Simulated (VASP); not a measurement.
Input:

```
Tb
1.0
    1.75529    -3.09894     0.00000
    1.75529     3.09894     0.00000
    0.00000     0.00000     5.67754
Tb
2
Direct
  0.33333   0.66667   0.25000
  0.68434   0.35100   0.75000
```

These are PBE GGA, VASP's PBE PAW potentials (set 64) (plane waves; VASP 6.6.1) values and carry that method's errors. Settings: 400 eV cut-off, 11×11×6 Γ-centred mesh, first-order Methfessel-Paxton smearing of 0.10 eV, potentials Tb_3.

The 4f electrons are frozen in the core of the lanthanide potential, so 4f levels, which can set the real gap, and their magnetism are missing.

Problem. Estimate the energy per atom (σ→0), pressure, largest force, band gap (on the k-mesh) with the smallest direct gap where there is one.

Solution. 
The band gap (on the k-mesh) is none (metal, semimetal or under 0.01 eV) and the energy per atom (σ→0) is -4.546 eV/atom. The pressure is 1.98 GPa. The largest force comes out as 0.055 eV/Å.

The compound is Tb in the hcp structure. The cell was not relaxed at this level, atoms are displaced from their ideal sites.
